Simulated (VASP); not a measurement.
# MgCr2Si2 (I4/mmm) in VASP: single point with PBE

Aim: the single point of MgCr2Si2 with PBE.

All numbers are computed with VASP 6.6.1; they aren't measurements. Logs are shortened: lines on timing, memory, paths and dates and some standing lists are left out, and cuts for length are marked.

### Step 1. The cell of the first run

It takes space group I4/mmm (No. 139, tetragonal). Conventional cell: a = 3.743 Å, b = 3.743 Å, c = 10.592 Å, α = 90.00°, β = 90.00°, γ = 90.00°. Within 3.8 Å of Mg (site symmetry 4/mmm) lie 8 Si at 2.89 Å and 8 Cr at 3.24 Å and 4 Mg at 3.74 Å. Cr (site symmetry -4m2) has 4 Si at 2.39 Å and 4 Cr at 2.65 Å within 3.2 Å. Within 3.1 Å of Si (site symmetry 4mm) lie 1 Si at 2.33 Å and 4 Cr at 2.39 Å and 4 Mg at 2.89 Å.

### Step 2. Single point, PBE, collinear spin, ferromagnetic start

Input file INCAR:

```
SYSTEM = MgCr2Si2
PREC = Accurate
ENCUT = 520
EDIFF = 1E-6
ISMEAR = -1
SIGMA = 0.05
LREAL = .False.
LASPH = .True.
NELM = 150
ALGO = Normal
ISIF = 2
LWAVE = .False.
LCHARG = .False.
ISPIN = 2
MAGMOM = 0 2.5 2.5 0 0
LORBIT = 11
LMAXMIX = 4
GGA = PE
NBANDS = 29
KPAR = 4
```

Input file KPOINTS:

```
Automatic mesh
0
Gamma
  16 16 16
  0 0 0
```

Input file POSCAR:

```
MgCr2Si2
1.0
   -1.8715709916      1.8715709916      5.2961321253
    1.8715709916     -1.8715709916      5.2961321253
    1.8715709916      1.8715709916     -5.2961321253
Mg Cr Si
1 2 2
Direct
    0.0000000000      0.0000000000      0.0000000000
    0.7500000000      0.2500000000      0.5000000000
    0.2500000000      0.7500000000      0.5000000000
    0.6101832387      0.6101832387      0.0000000000
    0.3898167613      0.3898167613      0.0000000000
```

Potentials or basis: VASP PAW PBE potentials, release 64 (Mg, Cr_pv, Si).

Run with:

```console
cat potpaw_PBE.64/Mg/POTCAR potpaw_PBE.64/Cr_pv/POTCAR potpaw_PBE.64/Si/POTCAR > POTCAR
mpirun -np 4 vasp_std > vasp.out
```

OUTCAR:

```text
SYSTEM = MgCr2Si2
   PREC = Accurate
   ENCUT = 520
   EDIFF = 1E-6
   ISMEAR = -1
   LREAL = .False.
   LASPH = .True.
   NELM = 150
   ISIF = 2
   ISPIN = 2
   LORBIT = 11
   GGA = PE

 ion  position               nearest neighbor table
   1  0.000  0.000  0.000-   4 2.89   4 2.89   4 2.89   5 2.89   4 2.89   5 2.89   5 2.89   5 2.89
                             2 3.24   3 3.24   2 3.24   3 3.24   2 3.24   2 3.24   3 3.24   3 3.24
   2  0.750  0.250  0.500-   5 2.39   4 2.39   5 2.39   4 2.39   3 2.65   3 2.65   3 2.65   3 2.65
                             1 3.24   1 3.24   1 3.24   1 3.24
   3  0.250  0.750  0.500-   5 2.39   4 2.39   5 2.39   4 2.39   2 2.65   2 2.65   2 2.65   2 2.65
                             1 3.24   1 3.24   1 3.24   1 3.24
   4  0.610  0.610  0.000-   5 2.33   2 2.39   3 2.39   2 2.39   3 2.39   1 2.89   1 2.89   1 2.89
                             1 2.89
   5  0.390  0.390  0.000-   4 2.33   3 2.39   2 2.39   3 2.39   2 2.39   1 2.89   1 2.89   1 2.89
                             1 2.89

  LATTYP: Found a body centered tetragonal cell.
 ALAT       =     3.7431419832
 C/A-ratio  =     2.8297789125

  Lattice vectors:

 A1 = (  -1.8715709916,   1.8715709916,   5.2961321253)
 A2 = (   1.8715709916,  -1.8715709916,   5.2961321253)
 A3 = (   1.8715709916,   1.8715709916,  -5.2961321253)

Analysis of symmetry for initial positions (statically):
=====================================================================
 Subroutine PRICEL returns:
 Original cell was already a primitive cell.

 Routine SETGRP: Setting up the symmetry group for a
 body centered tetragonal supercell.

 Subroutine GETGRP returns: Found 16 space group operations
 (whereof 16 operations were pure point group operations)
 out of a pool of 16 trial point group operations.

The static configuration has the point symmetry D_4h.

Analysis of symmetry for dynamics (positions and initial velocities):
=====================================================================
 Subroutine PRICEL returns:
 Original cell was already a primitive cell.

 Routine SETGRP: Setting up the symmetry group for a
 body centered tetragonal supercell.

 Subroutine GETGRP returns: Found 16 space group operations
 (whereof 16 operations were pure point group operations)
 out of a pool of 16 trial point group operations.

The dynamic configuration has the point symmetry D_4h.

Analysis of structural, dynamic, and magnetic symmetry:
=====================================================================
 Subroutine PRICEL returns:
 Original cell was already a primitive cell.

 Routine SETGRP: Setting up the symmetry group for a
 body centered tetragonal supercell.

 Subroutine GETGRP returns: Found 16 space group operations
 (whereof 16 operations were pure point group operations)
 out of a pool of 16 trial point group operations.

The overall configuration has the point symmetry D_4h.

 Subroutine INISYM returns: Found 16 space group operations
 (whereof 16 operations are pure point group operations),
 and found     1 'primitive' translations

----------------------------------------------------------------------------------------

                                     Primitive cell

  volume of cell :      74.2047

  direct lattice vectors                    reciprocal lattice vectors
    -1.871570992  1.871570992  5.296132125     0.000000000  0.267155241  0.094408521
     1.871570992 -1.871570992  5.296132125     0.267155241  0.000000000  0.094408521
     1.871570992  1.871570992 -5.296132125     0.267155241  0.267155241  0.000000000

  length of vectors
     5.920690115  5.920690115  5.920690115     0.283345887  0.283345887  0.377814566

  position of ions in fractional coordinates (direct lattice)
     0.000000000  0.000000000  0.000000000
     0.750000000  0.250000000  0.500000000
     0.250000000  0.750000000  0.500000000
     0.610183239  0.610183239  0.000000000
     0.389816761  0.389816761  0.000000000

  ion indices of the primitive-cell ions
   primitive index   ion index
                 1           1
                 2           2
                 3           3
                 4           4
                 5           5

----------------------------------------------------------------------------------------

[... 31 lines left out ...]
  0.312500  0.000000  0.000000      8.000000
[... 16 lines left out ...]
 -0.125000  0.062500 -0.000000     16.000000
 -0.062500  0.062500  0.000000      4.000000
 [... further k-points ...]
   k-points           NKPTS =    349   k-points in BZ     NKDIM =    349   number of bands    NBANDS=     29
   number of dos      NEDOS =    301   number of ions     NIONS =      5
   total plane-waves  NPLWV = 110592
   dimension x,y,z NGX =    48 NGY =   48 NGZ =   48
   dimension x,y,z NGXF=    96 NGYF=   96 NGZF=   96
   ions per type =               1   2   2
   NGX,Y,Z   is equivalent  to a cutoff of  13.48, 13.48, 13.48 a.u.
   NGXF,Y,Z  is equivalent  to a cutoff of  26.96, 26.96, 26.96 a.u.
 SYSTEM =  MgCr2Si2
   PREC   = accura    normal or accurate (medium, high low for compatibility)
   ISTART =      0    job   : 0-new  1-cont  2-samecut
   ICHARG =      2    charge: 1-file 2-atom 10-const
   ISPIN  =      2    spin polarized calculation?
   LNONCOLLINEAR =      F non collinear calculations
   LSORBIT =      F    spin-orbit coupling
   LASPH  =      T    aspherical Exc in radial PAW
   ENCUT  =  520.0 eV  38.22 Ry    6.18 a.u.  11.01 11.01 11.01*2*pi/ulx,y,z
   NELM   =    150;   NELMIN=  2; NELMDL= -5     # of ELM steps
   EDIFF  = 0.1E-05   stopping-criterion for ELM
   LREAL  =      F    real-space projection
   EDIFFG = 0.1E-04   stopping-criterion for IOM
   NSW    =      0    number of steps for IOM
   IBRION =     -1    ionic relax: 0-MD 1-quasi-New 2-CG
   NFREE  =      0    steps in history (QN), initial steepest desc. (CG)
   ISIF   =      2    stress and relaxation
   ISYM   =      2    0-nonsym 1-usesym 2-fastsym
   POTIM  = 0.5000    time-step for ionic-motion
   TEBEG  =    0.0;   TEEND  =   0.0 temperature during run
   PSTRESS=    0.0 pullay stress
   NELECT =      34.0000    total number of electrons
   NUPDOWN=      -1.0000    fix difference up-down
   EMIN   =  10.00;   EMAX   =-10.00  energy-range for DOS
   EFERMI =   0.00;   METHOD = LEGACY
   ISMEAR =    -1;   SIGMA  =   0.05  broadening in eV -4-tet -1-fermi 0-gaus
   EFERMI_NEDOS =   21; number of points for ismear=-14 and -15
   IALGO  =     38    algorithm
   IMIX   =      4    mixing-type and parameters
     AMIX     =   0.40;   BMIX     =  1.00
     AMIX_MAG =   1.60;   BMIX_MAG =  1.00
  volume/ion in A,a.u.               =      14.84       100.15
  Fermi-wavevector in a.u.,A,eV,Ry     =   1.262091  2.385006 21.672362  1.592874
  Thomas-Fermi vector in A             =   2.395517
   LORBIT       =     11    0 simple, 1 ext, 2 COOP (PROOUT), +10 PAW based schemes
   GGA     = PE    functional components
   LHFCALC =     F    Hartree Fock is set to
   AEXX    =    0.0000 exact exchange contribution
   IVDW    =     0    specifies the selected vdW correction
   LEPSILON=     F    determine dielectric tensor
   LRPA    =     F    only Hartree local field effects (RPA)
 spin polarized calculation
  energy-cutoff  :      520.00
  volume of cell :       74.20
 maximum number of plane-waves:      2022
 NGX is ok and might be reduce to    48
   NGX = 21   NGY = 21   NGZ = 21

 number of electron      34.0000008 magnetization       0.7073240

 Free energy of the ion-electron system (eV)
  ---------------------------------------------------
  ext. energy  EPLUGINS =         0.00000000
  ---------------------------------------------------
  free energy    TOTEN  =       -31.57787245 eV

  energy without entropy =      -31.54933378  energy(sigma->0) =      -31.56360312

 E-fermi :   7.8294     XC(G=0): -11.1588

 val. band max:        7.8281767498   @ k =  -0.1250   0.1875   0.1250
 cond. band min:       7.8295018876   @ k =  -0.3125   0.3750   0.1875
 fundamental gap:      0.0013251378
 Fermi energy:         7.8293979889

 spin component 1

 k-point     1 :       0.0000    0.0000    0.0000
  band No.  band energies     occupation
      1     -35.4266      1.00000
      2     -35.4266      1.00000
      3     -35.2428      1.00000
      4     -35.1659      1.00000
      5     -35.1329      1.00000
      6     -35.1329      1.00000
[... 757 lines left out ...]
     28      15.1333      0.00000
     29      15.4876      0.00000

 [... further k-points ...]

 spin component 2

 k-point     1 :       0.0000    0.0000    0.0000
  band No.  band energies     occupation
      1     -35.0520      1.00000
      2     -35.0520      1.00000
      3     -34.8488      1.00000
      4     -34.7700      1.00000
      5     -34.7542      1.00000
      6     -34.7542      1.00000
[... 757 lines left out ...]
     28      15.7646      0.00000
     29      16.0807      0.00000

 [... further k-points ...]

------------------------ aborting loop because EDIFF is reached ----------------------------------------

  FORCE on cell =-STRESS in cart. coord.  units (eV):
  Direction    XX          YY          ZZ          XY          YZ          ZX
  --------------------------------------------------------------------------------------
  -------------------------------------------------------------------------------------
  Total       -0.0798849     -0.0798849     -0.1108723      0.0000000     -0.0000000     -0.0000000
  in kB       -1.7248205     -1.7248205     -2.3938785      0.0000000     -0.0000000     -0.0000000
  external PRESSURE =      -1.9478398 kB  Pullay stress =       0.0000000 kB

 VOLUME and BASIS-vectors are now :
 -----------------------------------------------------------------------------
  energy-cutoff  :      520.00
  volume of cell :       74.20
      direct lattice vectors                 reciprocal lattice vectors
    -1.871570992  1.871570992  5.296132125     0.000000000  0.267155241  0.094408521
     1.871570992 -1.871570992  5.296132125     0.267155241  0.000000000  0.094408521
     1.871570992  1.871570992 -5.296132125     0.267155241  0.267155241  0.000000000

 POSITION                                       TOTAL-FORCE (eV/Angst)
 -----------------------------------------------------------------------------------
      0.00000      0.00000      0.00000         0.000000      0.000000      0.000000
      0.00000      1.87157      2.64807         0.000000      0.000000      0.000000
      1.87157      0.00000      2.64807         0.000000      0.000000      0.000000
      0.00000      0.00000      6.46322        -0.000000     -0.000000     -0.018654
      0.00000      0.00000      4.12904         0.000000      0.000000      0.018654
 -----------------------------------------------------------------------------------
    total drift:                                0.000000      0.000000      0.000000

  FREE ENERGIE OF THE ION-ELECTRON SYSTEM (eV)
  ---------------------------------------------------
  free  energy   TOTEN  =       -31.5778724548 eV

  energy  without entropy=      -31.5493337790  energy(sigma->0) =      -31.56360312

 total charge

# of ion       s       p       d       tot
------------------------------------------
    1        0.154   0.126   0.032   0.312
    2        0.353   6.327   4.250  10.929
    3        0.353   6.327   4.250  10.929
    4        0.762   0.989   0.000   1.751
    5        0.762   0.989   0.000   1.751
--------------------------------------------------
tot          2.382  14.759   8.532  25.672

 magnetization (x)

# of ion       s       p       d       tot
------------------------------------------
    1       -0.002  -0.002  -0.001  -0.005
    2        0.003   0.005   0.370   0.379
    3        0.003   0.005   0.370   0.379
    4       -0.003  -0.012   0.000  -0.015
    5       -0.003  -0.012   0.000  -0.015
--------------------------------------------------
tot         -0.002  -0.016   0.740   0.722
```

Run time: 10 min. Hardware: 4 MPI ranks of Intel Xeon Platinum 8488C (Sapphire Rapids), shared host; peak memory 1.3 GiB.

Results:

| Property | Result |
| --- | --- |
| Free energy | -31.5779 eV |
| Pressure | -0.2 GPa |
| Largest force | 0.019 eV/Å |
| Net moment | 0.71 μB per cell |
| Site moments | Mg -0.01; Cr +0.38; Si -0.01 μB |
| Valence electrons inside the program's atomic spheres | Mg 0.31; Cr 10.93; Si 1.75 |

Forces in eV/Å, atoms in the order of the input:
```
Mg   0.000  0.000  0.000
Cr   0.000  0.000  0.000
Cr   0.000  0.000  0.000
Si   0.000  0.000 -0.019
Si   0.000  0.000  0.019
```
